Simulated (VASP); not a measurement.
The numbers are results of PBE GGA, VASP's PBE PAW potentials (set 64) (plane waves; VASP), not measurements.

VASP input:

INCAR:
```
LASPH=.TRUE.   # aspherical one-centre terms
LCHARG=.FALSE.
SYSTEM=SnS2
ISMEAR=-1   # Fermi-Dirac
EDIFF=1E-6   # SCF stop (eV)
LMAXMIX=4   # l cut-off of mixed one-centre charges
ENCUT=300   # plane-wave cut-off (eV)
PREC=Accurate
LREAL=.FALSE.
ALGO=Normal
GGA=PE
NELM=100   # most electronic steps
SIGMA=0.02
ISIF=2   # forces and stress, cell fixed
LWAVE=.FALSE.
```

### POSCAR
```
SnS2
1
    1.7885000000    -3.0977730000     0.0000000000
    1.7885000000     3.0977730000     0.0000000000
    0.0000000000     0.0000000000     5.7820000000
Sn S
1 2
Direct
  0.0000000000   0.0000000000   0.0000000000
  0.3333330000   0.6666670000   0.2500000000
  0.6666670000   0.3333330000   0.7500000000
```

### KPOINTS
```
Automatic mesh
0
Gamma
7 7 4
0 0 0
```

POTCAR, in this order: Sn_d S (PBE.64 set). Program: vasp_std.

The run wrote:

File OUTCAR:
```
 ion  position               nearest neighbor table
   1  0.000  0.000  0.000-   2 2.52   3 2.52   3 2.52   2 2.52   3 2.52   2 2.52
   2  0.333  0.667  0.250-   1 2.52   1 2.52   1 2.52
   3  0.667  0.333  0.750-   1 2.52   1 2.52   1 2.52
  LATTYP: Found a hexagonal cell.
 ALAT       =     3.5770001132
 C/A-ratio  =     1.6164383050
 Subroutine PRICEL returns:
 Original cell was already a primitive cell.
 Subroutine GETGRP returns: Found 12 space group operations
The static configuration has the point symmetry D_3d.
The dynamic configuration has the point symmetry D_3d.
 Subroutine INISYM returns: Found 12 space group operations
 Subroutine IBZKPT returns following result:
 Found     28 irreducible k-points:

 Following reciprocal coordinates:
            Coordinates               Weight
  0.000000  0.000000  0.000000      1.000000
  0.142857 -0.000000  0.000000      6.000000
  0.285714  0.000000  0.000000      6.000000
  0.428571 -0.000000  0.000000      6.000000
  0.142857  0.142857  0.000000      6.000000
  0.285714  0.142857  0.000000     12.000000
  0.428571  0.142857  0.000000      6.000000
...
```

OSZICAR:
```
       N       E                     dE             d eps       ncg     rms          rms(c)
DAV:   1     0.163620632824E+03    0.16362E+03   -0.96339E+03   968   0.130E+03
DAV:   2     0.252222924555E+01   -0.16110E+03   -0.15756E+03  1070   0.330E+02
DAV:   3    -0.131244826493E+02   -0.15647E+02   -0.15091E+02  1192   0.106E+02
DAV:   4    -0.135062631746E+02   -0.38178E+00   -0.38134E+00  1193   0.177E+01
DAV:   5    -0.135160110367E+02   -0.97479E-02   -0.97449E-02  1455   0.262E+00    0.972E+00
DAV:   6    -0.130332480922E+02    0.48276E+00   -0.10996E+00  1423   0.123E+01    0.693E+00
DAV:   7    -0.129982600013E+02    0.34988E-01   -0.35871E-01  1295   0.429E+00    0.197E+00
DAV:   8    -0.129960108764E+02    0.22491E-02   -0.35230E-02  1210   0.213E+00    0.707E-01
DAV:   9    -0.129963446313E+02   -0.33375E-03   -0.26330E-03  1189   0.384E-01    0.157E-01
DAV:  10    -0.129963280327E+02    0.16599E-04   -0.34657E-04  1331   0.193E-01    0.883E-02
DAV:  11    -0.129963716343E+02   -0.43602E-04   -0.59879E-05  1135   0.531E-02    0.167E-02
DAV:  12    -0.129963777850E+02   -0.61506E-05   -0.43812E-06  1328   0.160E-02    0.144E-02
DAV:  13    -0.129963794398E+02   -0.16549E-05   -0.31062E-06   939   0.145E-02    0.244E-03
DAV:  14    -0.129963794557E+02   -0.15913E-07   -0.11269E-07   717   0.310E-03
   1 F= -.12996379E+02 E0= -.12996379E+02  d E =-.113512E-10
```

File OUTCAR:
```
------------------------ aborting loop because EDIFF is reached ----------------------------------------
  FORCE on cell =-STRESS in cart. coord.  units (eV):
  Direction    XX          YY          ZZ          XY          YZ          ZX
  --------------------------------------------------------------------------------------
  Total        3.6753753      3.6753756      3.2576122      0.0000000      0.0000000      0.0000000
  in kB       91.9106109     91.9106187     81.4635530      0.0000000      0.0000000      0.0000000
  external PRESSURE =      88.4282609 kB  Pullay stress =       0.0000000 kB
  volume of cell :       64.07
      direct lattice vectors                 reciprocal lattice vectors
     1.788500000 -3.097773000  0.000000000     0.279563880 -0.161406275  0.000000000
     1.788500000  3.097773000  0.000000000     0.279563880  0.161406275  0.000000000
     0.000000000  0.000000000  5.782000000     0.000000000  0.000000000  0.172950536
  FREE ENERGIE OF THE ION-ELECTRON SYSTEM (eV)
  ---------------------------------------------------
  free  energy   TOTEN  =       -12.9963794557 eV

  energy  without entropy=      -12.9963794557  energy(sigma->0) =      -12.99637946
```
(Selected blocks of OUTCAR.)

At this cut-off the stress carries a Pulay error, which pulls relaxed volumes low.

The structure is a typed SnS2 crystal (P-3m1). The cell was not relaxed at this level, and its volume differs by -5.9 % from the start's.
